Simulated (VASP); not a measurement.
A 71-atom supercell of GaN (wurtzite) holds Si on the Ga site with a neighbouring N vacancy in charge state -1. It is relaxed twice, with the total moment held at 1 and at 3 μB. Calculation: PBE GGA, VASP's PBE PAW potentials (set 64) (plane waves; VASP). Numerical set-up: PREC = Normal, LREAL = Auto, ISYM = 0, NELECT = 285.0, EDIFF = 1E-5, 400 eV cut-off, 1×1×1 Γ-centred mesh, Gaussian smearing of 0.050 eV, potentials Ga N Si.

The cell is charged, with a uniform compensating background. The supercell is sampled at Γ alone, which is coarse: total energies, pressure and levels can be off, energies of defects by several tenths of an eV.

**Question.** Which spin state lies lower, and by how much?

**Answer.** The state with 1 μB lies lower, by 0.63 eV.

The cell is a supercell with a defect, built from GaN (wurtzite).
